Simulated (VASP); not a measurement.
All values below come from PBE GGA, VASP's PBE PAW potentials (set 64) (plane waves; VASP 6.6.1).

The input files of a VASP run:

### INCAR
```
GGA  =  PE   ! PBE
LCHARG  =  F
ISMEAR  =  0   ! Gaussian
DIPOL  =  0.5 0.5 0.5
IDIPOL  =  3
ENCUT  =  450   ! plane-wave cut-off (eV)
LMAXMIX  =  4
NELM  =  100   ! most electronic steps
SYSTEM  =  C in layer 5 of a Ge(100) film
LVHAR  =  T
NELMIN  =  4
LASPH  =  T   ! aspherical one-centre terms
LORBIT  =  11   ! lm-projected
ALGO  =  Normal
LREAL  =  Auto   ! projection in real space or not
EDIFF  =  1E-6   ! SCF stop (eV)
PREC  =  Normal
SYMPREC  =  1E-4
LDIPOL  =  T
SIGMA  =  0.05
LWAVE  =  F
```

### POSCAR
```
C in layer 5 of a Ge(100) film
1.0
  8.1458700000   0.0000000000   0.0000000000
  0.0000000000   8.1458700000   0.0000000000
  0.0000000000   0.0000000000  31.3220000000
Ge C H
43 1 16
direct
  0.0001218482   0.9994966798   0.2705421295
  0.2500206183   0.0011422085   0.3156927417
  0.2499403445   0.2500073075   0.3622170205
  0.9993958037   0.2500010187   0.4080001672
  0.0079201915   0.0073889722   0.4564684378
  0.2500661448   0.0326947074   0.5073464550
  0.0310847174   0.2500126565   0.5854939783
  0.0070439877   0.0063460663   0.6360020569
  0.2500856502   0.0000546294   0.6844878991
  0.2501086597   0.2500449852   0.7291607491
  0.0002002356   0.5005416164   0.2705540106
  0.2500467598   0.4988414770   0.3157051779
  0.2498696228   0.7500249422   0.3616808829
  0.0095123080   0.7501051132   0.4111976538
  0.0078003449   0.4927222458   0.4564223278
  0.2500846488   0.4671331303   0.5074031834
  0.2501063411   0.7501670712   0.5466004867
  0.0016000436   0.7500880723   0.5924993315
  0.0068004913   0.4937520645   0.6359296260
  0.2498751171   0.4999967046   0.6844144468
  0.2499821632   0.7500069986   0.7296916410
  0.4998249793   0.9996627629   0.2704992793
  0.7499831982   0.9977177669   0.3162925736
  0.7499846289   0.2500737060   0.3616027536
  0.5006116530   0.2499766529   0.4079414026
  0.4925168066   0.0074525280   0.4564689080
  0.7504544731   0.0013021012   0.4997024186
  0.7504440482   0.2501313575   0.5455605026
  0.4692145535   0.2500276101   0.5854620646
  0.4931854370   0.0062555029   0.6360769052
  0.7501291012   0.0075216728   0.6810746668
  0.7499601922   0.2500842533   0.7290956205
  0.4998930800   0.5006044775   0.2705210501
  0.7500485742   0.5024514352   0.3162975499
  0.7501919878   0.7500342720   0.3652541771
  0.4906502216   0.7500184721   0.4111408241
  0.4925103321   0.4925918619   0.4564608997
  0.7504102339   0.4988773278   0.4997162555
  0.7501084643   0.7501298922   0.5463025198
  0.4986777861   0.7501066559   0.5925184649
  0.4930749975   0.4938225731   0.6359758422
  0.7499782192   0.4927439968   0.6810766398
  0.7500716005   0.7501222612   0.7257577015
  0.2500905806   0.2498238058   0.5465436258
  0.9992632465   0.1506259362   0.2404170640
  0.9999628679   0.8493434029   0.2401993134
  0.4000567870   0.2500095819   0.7596899081
  0.1001438404   0.2499908288   0.7596372431
  0.9999773552   0.6506638299   0.2401969399
  0.9992753918   0.3493838023   0.2404236266
  0.4006729124   0.7499925883   0.7601868597
  0.0993083908   0.7500081045   0.7601653506
  0.5006872089   0.1507467686   0.2403874060
  0.4999738847   0.8493562572   0.2401843570
  0.9006759322   0.2500206367   0.7595584088
  0.5992745428   0.2499903990   0.7595604100
  0.4999773299   0.6507484136   0.2401744359
  0.5006951694   0.3493837482   0.2404126417
  0.8979254558   0.7500315406   0.7576257894
  0.6021314932   0.7500575478   0.7576041966
```

**KPOINTS**
```
K-points
0
gamma
 3 3 1
0 0 0
```

POTCAR, in this order: Ge C H (PBE.64 set). Program: vasp_std. Read from the step before: WAVECAR.

Output of the run:

### OUTCAR
```
 ion  position               nearest neighbor table
   1  0.000  0.999  0.271-  46 1.55  45 1.55   2 2.48  23 2.49
   2  0.250  0.001  0.316-   1 2.48  22 2.48   3 2.50  13 2.50
   3  0.250  0.250  0.362-  25 2.49   4 2.49  12 2.50   2 2.50
   4  0.999  0.250  0.408-  15 2.49   5 2.49   3 2.49  24 2.50
   5  0.008  0.007  0.456-   4 2.49  27 2.50  14 2.53   6 2.54
   6  0.250  0.033  0.507-  44 2.15   5 2.54  26 2.55  17 2.61
   7  0.031  0.250  0.585-  44 2.16  19 2.54   8 2.55  28 2.61
   8  0.007  0.006  0.636-  18 2.49   9 2.50  31 2.52   7 2.55
   9  0.250  0.000  0.684-  10 2.47  21 2.48  30 2.49   8 2.50
  10  0.250  0.250  0.729-  48 1.55  47 1.55   9 2.47  20 2.47
  11  0.000  0.501  0.271-  49 1.55  50 1.55  12 2.48  34 2.49
  12  0.250  0.499  0.316-  11 2.48  33 2.48   3 2.50  13 2.50
  13  0.250  0.750  0.362-  14 2.50  36 2.50   2 2.50  12 2.50
  14  0.010  0.750  0.411-  13 2.50  15 2.53   5 2.53  35 2.56
  15  0.008  0.493  0.456-   4 2.49  38 2.50  14 2.53  16 2.55
  16  0.250  0.467  0.507-  44 2.15  15 2.55  37 2.55  17 2.61
  17  0.250  0.750  0.547-  18 2.48  40 2.48   6 2.61  16 2.61
  18  0.002  0.750  0.592-  17 2.48  19 2.49   8 2.49  39 2.51
  19  0.007  0.494  0.636-  18 2.49  20 2.50  42 2.53   7 2.54
  20  0.250  0.500  0.684-  10 2.47  21 2.48  41 2.50  19 2.50
  21  0.250  0.750  0.730-  52 1.55  51 1.56   9 2.48  20 2.48
  22  0.500  1.000  0.270-  54 1.55  53 1.55   2 2.48  23 2.49
  23  0.750  0.998  0.316-   1 2.49  22 2.49  24 2.50  35 2.53
  24  0.750  0.250  0.362-  25 2.50   4 2.50  23 2.50  34 2.50
...
```

File OSZICAR:
```
       N       E                     dE             d eps       ncg     rms          rms(c)
DAV:   1    -0.248468596490E+03   -0.24847E+03   -0.63358E-04  1973   0.204E-01    0.329E-02
DAV:   2    -0.248468436328E+03    0.16016E-03   -0.17100E-03  1972   0.347E-01    0.326E-02
DAV:   3    -0.248468122565E+03    0.31376E-03   -0.33979E-04  1708   0.156E-01    0.420E-03
DAV:   4    -0.248468124897E+03   -0.23321E-05   -0.37792E-05  1652   0.135E-02    0.276E-03
DAV:   5    -0.248468125151E+03   -0.25389E-06   -0.48505E-06  1492   0.503E-03
   1 F= -.24846813E+03 E0= -.24846376E+03  d E =-.873507E-02
```

### OUTCAR
```
------------------------ aborting loop because EDIFF is reached ----------------------------------------
  FORCE on cell =-STRESS in cart. coord.  units (eV):
  Direction    XX          YY          ZZ          XY          YZ          ZX
  --------------------------------------------------------------------------------------
  Total        0.2208352      0.9638399    -12.1441298     -0.0052211     -0.0142698     -0.0568184
  in kB        0.1702372      0.7430038     -9.3616532     -0.0040248     -0.0110003     -0.0438001
  external PRESSURE =      -2.8161374 kB  Pullay stress =       0.0000000 kB
  volume of cell :     2078.38
      direct lattice vectors                 reciprocal lattice vectors
     8.145870000  0.000000000  0.000000000     0.122761596  0.000000000  0.000000000
     0.000000000  8.145870000  0.000000000     0.000000000  0.122761596  0.000000000
     0.000000000  0.000000000 31.322000000     0.000000000  0.000000000  0.031926441
 POSITION                                       TOTAL-FORCE (eV/Angst)
 -----------------------------------------------------------------------------------
      0.00099      8.14177      8.47392        -0.035422     -0.020816      0.114220
      2.03664      0.00930      9.88813        -0.002035     -0.025618      0.034089
      2.03598      2.03653     11.34536        -0.002099     -0.002419     -0.042498
      8.14095      2.03648     12.77938        -0.015289      0.001159      0.011124
      0.06452      0.06019     14.29750        -0.052659     -0.036002      0.009630
      2.03701      0.26633     15.89111         0.011311     -0.013600     -0.066002
      0.25321      2.03657     18.33884         0.058056     -0.004715      0.100099
      0.05738      0.05169     19.92086        -0.007573     -0.036115     -0.026967
      2.03717      0.00045     21.43953        -0.001826     -0.039005     -0.037102
      2.03735      2.03683     22.83877         0.012111      0.005999      0.023453
      0.00163      4.07735      8.47429        -0.033766      0.019956      0.110714
      2.03685      4.06350      9.88852         0.001322      0.030718      0.036364
      2.03541      6.10961     11.32857         0.007176     -0.000101      0.059542
      0.07749      6.11026     12.87953        -0.057256     -0.004742     -0.040100
      0.06354      4.01365     14.29606        -0.045361      0.036702      0.027441
      2.03716      3.80521     15.89288         0.006866      0.017638     -0.075408
      2.03733      6.11076     17.12062         0.007612     -0.004592      0.075532
      0.01303      6.11012     18.55826        -0.022206      0.002308      0.021238
      0.05540      4.02204     19.91859        -0.001057      0.030848     -0.017935
      2.03545      4.07291     21.43723        -0.002194      0.041772     -0.043530
      2.03632      6.10946     22.85540         0.004323     -0.005037     -0.038481
      4.07151      8.14312      8.47258         0.039902     -0.026896      0.135814
      6.10927      8.12728      9.90692        -0.002367     -0.058333      0.096722
      6.10928      2.03707     11.32612         0.003402      0.000877     -0.022378
      4.07792      2.03628     12.77754         0.011894      0.004852      0.021694
      4.01198      0.06071     14.29752         0.062204     -0.041415      0.012210
      6.11310      0.01061     15.65168        -0.010954     -0.057435     -0.010854
      6.11302      2.03754     17.08805        -0.010588     -0.001061     -0.066990
      3.82216      2.03669     18.33784        -0.056565     -0.007957      0.114736
      4.01742      0.05096     19.92320         0.016355     -0.025434     -0.049139
      6.11045      0.06127     21.33262         0.003274      0.001850      0.026981
      6.10908      2.03715     22.83673         0.003199      0.005361     -0.043855
      4.07206      4.07786      8.47326         0.035230      0.018770      0.139660
      6.10980      4.09290      9.90707        -0.000779      0.054022      0.106095
      6.11097      6.10968     11.44049        -0.011847     -0.000708      0.094927
      3.99677      6.10955     12.87775         0.033359      0.001216     -0.012286
      4.01193      4.01259     14.29727         0.056731      0.038591      0.017573
      6.11274      4.06379     15.65211        -0.011885      0.063001     -0.013861
      6.11029      6.11046     17.11129         0.002686     -0.008454     -0.031719
      4.06216      6.11027     18.55886         0.022847      0.008580      0.023669
      4.01652      4.02261     19.92004         0.014839      0.026872     -0.028475
      6.10923      4.01383     21.33268        -0.001881     -0.020620      0.037556
      6.10999      6.11040     22.73218        -0.001944      0.002602     -0.061381
      2.03721      2.03503     17.11884        -0.001761      0.008516      0.001122
      8.13987      1.22698      7.53034        -0.023794      0.014940     -0.001145
      8.14557      6.91864      7.52352         0.006585     -0.019870     -0.023448
      3.25881      2.03655     23.79501         0.008621      0.001313     -0.007717
      0.81576      2.03639     23.79336        -0.022183      0.000080      0.001485
      8.14569      5.30022      7.52345         0.007541      0.018965     -0.022333
      8.13997      2.84604      7.53055        -0.023988     -0.012061      0.002085
      3.26383      6.10934     23.81057        -0.021615     -0.001107     -0.034728
      0.80895      6.10947     23.80990         0.015206     -0.000013     -0.029482
      4.07853      1.22796      7.52941         0.022662      0.020206     -0.005725
      4.07272      6.91875      7.52305        -0.007836     -0.013404     -0.020740
      7.33679      2.03664     23.79089        -0.030026      0.000922     -0.071276
      4.88161      2.03639     23.79095         0.028271      0.000211     -0.070427
      4.07275      5.30091      7.52274        -0.007842      0.019452     -0.023212
      4.07860      2.84603      7.53020         0.023738     -0.010723      0.001326
      7.31438      6.10966     23.73035        -0.026927     -0.000399     -0.208257
      4.90488      6.10987     23.72968         0.026198      0.000348     -0.209655
 -----------------------------------------------------------------------------------
    total drift:                                0.036825      0.009912      0.030733
  FREE ENERGIE OF THE ION-ELECTRON SYSTEM (eV)
  ---------------------------------------------------
  free  energy   TOTEN  =      -248.4681251513 eV

  energy  without entropy=     -248.4593900801  energy(sigma->0) =     -248.46375762

 total charge

# of ion       s       p       d       tot
------------------------------------------
    1        1.103   1.362   0.080   2.545
    2        1.122   1.233   0.053   2.407
    3        1.128   1.213   0.055   2.396
    4        1.132   1.212   0.055   2.398
    5        1.137   1.189   0.052   2.377
    6        1.131   1.112   0.063   2.307
    7        1.129   1.114   0.062   2.306
    8        1.132   1.194   0.052   2.378
    9        1.122   1.237   0.053   2.412
   10        1.102   1.369   0.081   2.553
   11        1.103   1.362   0.080   2.545
   12        1.122   1.233   0.053   2.407
   13        1.130   1.209   0.054   2.392
   14        1.138   1.169   0.050   2.358
   15        1.137   1.188   0.052   2.376
   16        1.132   1.111   0.063   2.306
   17        1.142   1.163   0.048   2.353
   18        1.131   1.215   0.055   2.402
   19        1.132   1.194   0.052   2.378
   20        1.122   1.236   0.053   2.411
   21        1.102   1.356   0.080   2.539
   22        1.103   1.362   0.080   2.545
   23        1.124   1.216   0.051   2.391
   24        1.129   1.209   0.054   2.393
...
```
(Selected blocks of OUTCAR.)

This is a single-point run with the atoms held fixed: its electronic steps converged, but the geometry is not fully relaxed, with forces of up to 0.21 eV/Å left.  At this cut-off the stress carries a Pulay error, which pulls relaxed volumes low.

The cell is a thin slab with vacuum, built from Ge (diamond).
